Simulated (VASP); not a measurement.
Write the native input for VASP 6.6.1 that does the following.

```yaml
Task: band structure
Functional: PBE
Potentials_or_basis: VASP PAW PBE potentials, release 64 (Ir, S)
Cutoff: 900 eV
k_mesh: 9 × 9 × 9
Occupations: fermi-dirac, width 0.05 eV
Spin: no spin polarisation
Further_INCAR_settings: ALGO = Normal; EDIFF = 1e-06; NBANDS = 14
```

IrS:

```xyz
2
Lattice="0.0000 2.6721 2.6721 2.6721 0.0000 2.6721 2.6721 2.6721 0.0000" Properties=species:S:1:pos:R:3 pbc="T T T"
Ir    0.0000    0.0000    0.0000
S     2.6721    2.6721    2.6721
```

The cell was built by a generator and needn't be a form met in nature.

The input as run:

POSCAR

```
IrS
1.0
    0.0000000000      2.6721059400      2.6721059400
    2.6721059400      0.0000000000      2.6721059400
    2.6721059400      2.6721059400      0.0000000000
Ir S
1 1
Direct
    0.0000000000      0.0000000000      0.0000000000
    0.5000000000      0.5000000000      0.5000000000
```

INCAR.step1

```
SYSTEM = IrS
PREC = Accurate
ENCUT = 900
EDIFF = 1E-6
ISMEAR = -1
SIGMA = 0.05
LREAL = .False.
LASPH = .True.
NELM = 100
ALGO = Normal
ISIF = 2
LWAVE = .False.
LCHARG = .True.
LMAXMIX = 4
GGA = PE
NBANDS = 14
```

KPOINTS.step1

```
Automatic mesh
0
Gamma
  9 9 9
  0 0 0
```

INCAR.step2

```
SYSTEM = IrS
PREC = Accurate
ENCUT = 900
EDIFF = 1E-6
ISMEAR = 0
SIGMA = 0.05
LREAL = .False.
LASPH = .True.
NELM = 100
ALGO = Normal
ISIF = 2
LWAVE = .False.
LCHARG = .False.
LMAXMIX = 4
GGA = PE
NBANDS = 14
ICHARG = 11
```

KPOINTS.step2

```
path GXWKGLUWLK,UX
20
line-mode
reciprocal
 0.0000000000  0.0000000000  0.0000000000  G
 0.5000000000  0.0000000000  0.5000000000  X

 0.5000000000  0.0000000000  0.5000000000  X
 0.5000000000  0.2500000000  0.7500000000  W

 0.5000000000  0.2500000000  0.7500000000  W
 0.3750000000  0.3750000000  0.7500000000  K

 0.3750000000  0.3750000000  0.7500000000  K
 0.0000000000  0.0000000000  0.0000000000  G

 0.0000000000  0.0000000000  0.0000000000  G
 0.5000000000  0.5000000000  0.5000000000  L

 0.5000000000  0.5000000000  0.5000000000  L
 0.6250000000  0.2500000000  0.6250000000  U

 0.6250000000  0.2500000000  0.6250000000  U
 0.5000000000  0.2500000000  0.7500000000  W

 0.5000000000  0.2500000000  0.7500000000  W
 0.5000000000  0.5000000000  0.5000000000  L

 0.5000000000  0.5000000000  0.5000000000  L
 0.3750000000  0.3750000000  0.7500000000  K

 0.6250000000  0.2500000000  0.6250000000  U
 0.5000000000  0.0000000000  0.5000000000  X
```

Potentials or basis: VASP PAW PBE potentials, release 64 (Ir, S).

Run with:

```console
$ cat potpaw_PBE.64/Ir/POTCAR potpaw_PBE.64/S/POTCAR > POTCAR
$ cp INCAR.step1 INCAR
$ cp KPOINTS.step1 KPOINTS
$ mpirun -np 1 vasp_std > vasp.out
$ cp INCAR.step2 INCAR
$ cp KPOINTS.step2 KPOINTS
$ mpirun -np 1 vasp_std > vasp.out
```

Results of the run:

```yaml
Band_gap_along_the_path: none (metal or under the smearing width)
```

Caveat: the log is that of the step along the path at fixed density, whose energy, stress, charges and moments have no meaning; spin-orbit coupling is left out, which moves the levels of the heavy elements.

Wall time 91 s on 1 thread of AMD EPYC 9R45 96-Core Processor (Zen 5), with other jobs on the host, peak memory 0.4 GiB.
